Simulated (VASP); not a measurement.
Level of theory: PBE GGA + U (Dudarev), VASP's PBE PAW potentials (set 64) (plane waves; VASP).

VASP ran on this input.

### POSCAR
```
WSi2
1
   -1.6154010000     1.6341810000     3.9650620000
    1.6154010000    -1.6341810000     3.9650620000
    1.6154010000     1.6341810000    -3.9650620000
Si W
2 1
Direct
  0.6650000000   0.6650000000   0.0000000000
  0.3350000000   0.3350000000   0.0000000000
 -0.0000000000   0.0165870000   0.0165870000
```

KPOINTS:
```
Automatic mesh
0
Gamma
12 12 12
0 0 0
```

### INCAR
```
SYSTEM = WSi2
PREC = Accurate; ENCUT = 400; LREAL = .FALSE.
LASPH = .TRUE.
EDIFF = 1E-6; NELM = 100; ALGO = Normal
LMAXMIX = 6
ISMEAR = 1; SIGMA = 0.1
GGA = PE
LDAUL = -1 2
LDAUU = 0 3.0
LDAUJ = 0 0
LDAU = .TRUE.; LDAUTYPE = 2; LDAUPRINT = 1
ISIF = 2
LWAVE = .FALSE.; LCHARG = .FALSE.; LORBIT = 10
```

POTCAR, in this order: Si W_sv (PBE.64 set). Program: vasp_std.

**Question.** What will the output report for the number of irreducible k-points (NKPTS), number of bands (NBANDS), largest plane-wave count, number of space-group operations, FFT grid (NGX, NGY, NGZ)?

**Answer.** 
```
Quantity                                       Value
--------------------------------------  ------------
number of irreducible k-points (NKPTS)           280
number of bands (NBANDS)                          15
largest plane-wave count                         781
number of space-group operations                   4
FFT grid (NGX, NGY, NGZ)                30 × 30 × 30
```

The compound is WSi2 in a distorted MoSi2 type structure: the cell is strained to orthorhombic and the W atom is shifted off its ideal site, which lowers the space group from I4/mmm to Imm2. The cell was not relaxed at this level. The run is one of a series of settings (LDAU = .TRUE., LDAUJ = 0 0, LDAUL = -1 2, LDAUTYPE = 2, LDAUU = 0 3.0 against the base run), some of them coarse on purpose.
